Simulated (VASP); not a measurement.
These are PBEsol GGA, VASP's PBE PAW potentials (set 64) (plane waves; VASP) values and carry that method's errors. Each cell was relaxed at this level, without spin-orbit coupling.

Q: Which of these comes out without a gap?
A. TlCl, Pm-3m (221)
B. ZrO2, P2_1/c (14)
C. TlBr, Pm-3m (221)
D. CuZn, Pm-3m (221)

A: D, CuZn, Pm-3m (221). The others have gaps of 1.58 eV (TlBr, Pm-3m (221)), 1.80 eV (TlCl, Pm-3m (221)), 3.58 eV (ZrO2, P2_1/c (14)).
